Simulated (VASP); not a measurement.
OSZICAR of a VASP run on CaZn2P2 (space group P-3m1):

OSZICAR:
```
       N       E                     dE             d eps       ncg     rms          rms(c)
DAV:   1     0.276839317255E+03    0.27684E+03   -0.18381E+04   416   0.165E+03
DAV:   2     0.916512078037E+00   -0.27592E+03   -0.27187E+03   420   0.370E+02
DAV:   3    -0.190358239526E+02   -0.19952E+02   -0.19733E+02   522   0.107E+02
DAV:   4    -0.198100434405E+02   -0.77422E+00   -0.77154E+00   680   0.163E+01
DAV:   5    -0.198237591710E+02   -0.13716E-01   -0.13711E-01   590   0.200E+00    0.853E+00
DAV:   6    -0.183087969833E+02    0.15150E+01   -0.67453E+00   538   0.550E+01    0.721E+00
DAV:   7    -0.183292611762E+02   -0.20464E-01   -0.25278E+00   446   0.115E+01    0.373E+00
DAV:   8    -0.183272850215E+02    0.19762E-02   -0.81302E-02   644   0.313E+00    0.136E+00
DAV:   9    -0.183276311850E+02   -0.34616E-03   -0.20517E-02   518   0.225E+00    0.185E-01
DAV:  10    -0.183277359269E+02   -0.10474E-03   -0.17955E-03   540   0.414E-01    0.129E-01
DAV:  11    -0.183279839050E+02   -0.24798E-03   -0.77186E-04   620   0.246E-01    0.441E-02
DAV:  12    -0.183280228725E+02   -0.38967E-04   -0.14726E-04   520   0.124E-01    0.200E-02
DAV:  13    -0.183280259034E+02   -0.30309E-05   -0.28354E-05   510   0.339E-02    0.270E-03
DAV:  14    -0.183280265807E+02   -0.67726E-06   -0.30750E-06   460   0.117E-02
   1 F= -.18328027E+02 E0= -.18328027E+02  d E =-.131485E-22
```

Problem. Which electronic solver shows in the log?

Solution. It is blocked Davidson (ALGO = Normal, or the opening steps of other solvers). The INCAR had ALGO = Normal.

Problem. Can the final energy be trusted as converged?

Solution. Only in the self-consistency loop. The log doesn't show convergence with the k-mesh, which is coarse here (4×4×2, against 6×6×3 in the base run). The loop stopped with EDIFF = 1E-6, NELM = 100 (PBE GGA, plane waves, VASP's PBE PAW potentials (set 64)).

The structure comes from a computed database's CaZn2P2 entry (P-3m1); how it stands against other phases isn't given here. The cell was not relaxed at this level. The run is one of a series of settings (KGAMMA = .TRUE., KSPACING = 0.5, KPOINTS file removed against the base run), some of them coarse on purpose.
